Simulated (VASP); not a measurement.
Write the native input for VASP 6.6.1 that does the following.

```yaml
Task: single point
Functional: PBE
Potentials_or_basis: VASP PAW PBE potentials, release 64 (Nb_sv, V_sv, O)
Cutoff: 520 eV
k_mesh: 9 × 9 × 9
Occupations: gaussian, width 0.1 eV
Spin: collinear spin, typed start
Starting_moments: "[0.0, 2.0, 0.0, 0.0] μB"
Dipole_correction: no
Further_INCAR_settings: ALGO = Normal; EDIFF = 1e-07; NBANDS = 31
```

The structure of NbVO2 lies in POSCAR:

```
NbVO2
1.0
    1.4675251616      0.8472760471      4.7929171074
   -1.4675251616      0.8472760471      4.7929171074
    0.0000000000     -1.6945520942      4.7929171074
Nb V O
1 1 2
Direct
    0.5000000000      0.5000000000      0.5000000000
    0.0000000000      0.0000000000      0.0000000000
    0.2500000000      0.2500000000      0.2500000000
    0.7500000000      0.7500000000      0.7500000000
```

The cell comes from a database or a generator and needn't be the stable form of this composition.

These files were run (other wordings do the same):

INCAR

```
ALGO = Normal ; EDIFF = 1E-7
ENCUT = 520 ; GGA = PE
ISIF = 2 ; ISMEAR = 0
ISPIN = 2 ; LASPH = True
LCHARG = False ; LMAXMIX = 4
LORBIT = 11 ; LREAL = False
LWAVE = False ; MAGMOM = 0 2 0 0
NBANDS = 31 ; NELM = 150
PREC = Accurate ; SIGMA = 0.1
```

KPOINTS

```
k-points
0
Gamma
  9 9 9
```

Potentials or basis: VASP PAW PBE potentials, release 64 (Nb_sv, V_sv, O).

The run is started by

```bash
$ cat potpaw_PBE.64/Nb_sv/POTCAR potpaw_PBE.64/V_sv/POTCAR potpaw_PBE.64/O/POTCAR > POTCAR
$ mpirun -np 1 vasp_std > vasp.out
```

It gave:

* Pressure: 49.8 GPa
* Largest force: 2.920 eV/Å
* Band gap on the k mesh: none (metal or under the smearing width)
* Net moment: 1.35 μB per cell
* Site moments: Nb -0.10; V +1.35; O +0.02 μB
* Valence electrons inside the program's atomic spheres: Nb 10.93; V 11.70; O 5.14

Caveat: the pressure on the cell as given is tens of GPa; semilocal functionals often make such compounds metallic where correlation or magnetic order opens a gap, which also shifts bond lengths; forces of over 1 eV/Å show positions far from the minimum, so gaps and moduli don't describe the material at rest.

It took 7.8 min on 1 thread of Intel(R) Xeon(R) Platinum 8488C (Sapphire Rapids) (shared host), peak memory 0.39 GiB.
